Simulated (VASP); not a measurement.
VASP runs on NaH (rock salt) share one base input (PBE GGA, plane waves, VASP's PBE PAW potentials (set 64)) and change the settings named in each case.

### POSCAR
```
NaH
4.880
  0.0000000000   0.5000000000   0.5000000000
  0.5000000000   0.0000000000   0.5000000000
  0.5000000000   0.5000000000   0.0000000000
Na H
1 1
Cart
  0.0000000000   0.0000000000   0.0000000000
  0.5000000000   0.5000000000   0.5000000000
```

KPOINTS:
```
Automatic mesh
0
Gamma
8 8 8
0 0 0
```

INCAR:
```
ALGO = Normal
EDIFF = 1E-6
ENCUT = 400
GGA = PE
ISIF = 2
ISMEAR = 0
LASPH = T
LCHARG = F
LREAL = F
LWAVE = F
NELM = 100
PREC = Accurate
SIGMA = 0.05
SYSTEM = NaH
```

POTCAR, in this order: Na_pv H (PBE.64 set). Program: vasp_std.

```tsv
change	electronic steps
base run	12
NBANDS = 5	12
NBANDS = 6	12
NBANDS = 12	12
NBANDS = 16	12
```

The compound is NaH in the rock salt structure. The cell was not relaxed at this level.
